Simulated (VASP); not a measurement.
These are PBE GGA, VASP's PBE PAW potentials (set 64) (plane waves; VASP) values and carry that method's errors.

The input files of a VASP run:

### INCAR
```
SYSTEM = InSe
PREC = Accurate
ENCUT = 400
EDIFF = 1E-6
NELM = 100
ALGO = Normal
LREAL = .FALSE.
LASPH = .TRUE.
ISMEAR = 0
SIGMA = 0.05
GGA = PE
LMAXMIX = 4
LWAVE = .TRUE.
LCHARG = .FALSE.
```

**KPOINTS**
```
Automatic mesh
0
Gamma
6 6 1
0 0 0
```

### POSCAR
```
InSe
1
    4.0912705297     0.0000000000     0.0000000000
   -2.0456352649     3.5431443626     0.0000000000
    0.0000000000     0.0000000000    18.1196384070
In Se
4 4
Direct
  0.3333330000   0.6666670000   0.3278777150
  0.6666670000   0.3333330000   0.6721222850
  0.6666670000   0.3333330000   0.8278777150
  0.3333330000   0.6666670000   0.1721222850
  0.3333330000   0.6666670000   0.6018763405
  0.6666670000   0.3333330000   0.3981236595
  0.6666670000   0.3333330000   0.1018763405
  0.3333330000   0.6666670000   0.8981236595
```

POTCAR, in this order: In_d Se (PBE.64 set). Program: vasp_std.

Output

### OSZICAR
```
       N       E                     dE             d eps       ncg     rms          rms(c)
DAV:   1     0.700986422607E+03    0.70099E+03   -0.29600E+04   638   0.152E+03
DAV:   2     0.704134984860E+02   -0.63057E+03   -0.61625E+03   654   0.417E+02
DAV:   3    -0.235071138795E+02   -0.93921E+02   -0.91281E+02   757   0.182E+02
DAV:   4    -0.291298127930E+02   -0.56227E+01   -0.55865E+01   732   0.457E+01
DAV:   5    -0.293606868394E+02   -0.23087E+00   -0.23076E+00   815   0.891E+00    0.937E+00
DAV:   6    -0.284346719535E+02    0.92601E+00   -0.19487E+00   805   0.169E+01    0.556E+00
DAV:   7    -0.284296600926E+02    0.50119E-02   -0.10662E+00   924   0.549E+00    0.146E+00
DAV:   8    -0.284211709909E+02    0.84891E-02   -0.10768E-01   903   0.309E+00    0.103E+00
DAV:   9    -0.284242932290E+02   -0.31222E-02   -0.18400E-02   696   0.568E-01    0.329E-01
DAV:  10    -0.284249003944E+02   -0.60717E-03   -0.15408E-03  1010   0.303E-01    0.194E-01
DAV:  11    -0.284253079351E+02   -0.40754E-03   -0.92378E-04   714   0.187E-01    0.941E-02
DAV:  12    -0.284252964320E+02    0.11503E-04   -0.60956E-05   956   0.484E-02    0.193E-02
DAV:  13    -0.284253108920E+02   -0.14460E-04   -0.29137E-05   780   0.330E-02    0.614E-03
DAV:  14    -0.284253113556E+02   -0.46360E-06   -0.22887E-06   596   0.159E-02
   1 F= -.28425311E+02 E0= -.28425311E+02  d E =-.252564E-14
```

File OUTCAR:
```
------------------------ aborting loop because EDIFF is reached ----------------------------------------
  FORCE on cell =-STRESS in cart. coord.  units (eV):
  Direction    XX          YY          ZZ          XY          YZ          ZX
  --------------------------------------------------------------------------------------
  Total       -0.0872664     -0.0872664      0.1895278      0.0000000     -0.0000000      0.0000000
  in kB       -0.5323054     -0.5323054      1.1560776      0.0000000     -0.0000000      0.0000000
  external PRESSURE =       0.0304890 kB  Pullay stress =       0.0000000 kB
  volume of cell :      262.66
      direct lattice vectors                 reciprocal lattice vectors
     4.091270530  0.000000000  0.000000000     0.244422849  0.141117592  0.000000000
    -2.045635265  3.543144363  0.000000000     0.000000000  0.282235184  0.000000000
     0.000000000  0.000000000 18.119638407     0.000000000  0.000000000  0.055188739
 POSITION                                       TOTAL-FORCE (eV/Angst)
 -----------------------------------------------------------------------------------
     -0.00000      2.36210      5.94103        -0.000000     -0.000000      0.010648
      2.04564      1.18105     12.17861         0.000000     -0.000000     -0.010648
      2.04564      1.18105     15.00084        -0.000000     -0.000000      0.010648
     -0.00000      2.36210      3.11879         0.000000     -0.000000     -0.010648
     -0.00000      2.36210     10.90578         0.000000      0.000000      0.013859
      2.04564      1.18105      7.21386        -0.000000     -0.000000     -0.013859
      2.04564      1.18105      1.84596        -0.000000      0.000000      0.013859
     -0.00000      2.36210     16.27368         0.000000      0.000000     -0.013859
 -----------------------------------------------------------------------------------
    total drift:                               -0.000557      0.000605      0.000014
  FREE ENERGIE OF THE ION-ELECTRON SYSTEM (eV)
  ---------------------------------------------------
  free  energy   TOTEN  =       -28.4253113556 eV

  energy  without entropy=      -28.4253113556  energy(sigma->0) =      -28.42531136
```
(Selected blocks of OUTCAR.)

Without a dispersion term in the relaxation, distances and binding between the weakly bound layers, chains or molecules are unreliable, and so is what depends on them.

The structure comes from a computed database's InSe entry (P6_3/mmc). It was relaxed first, which changed the volume by +7 %.
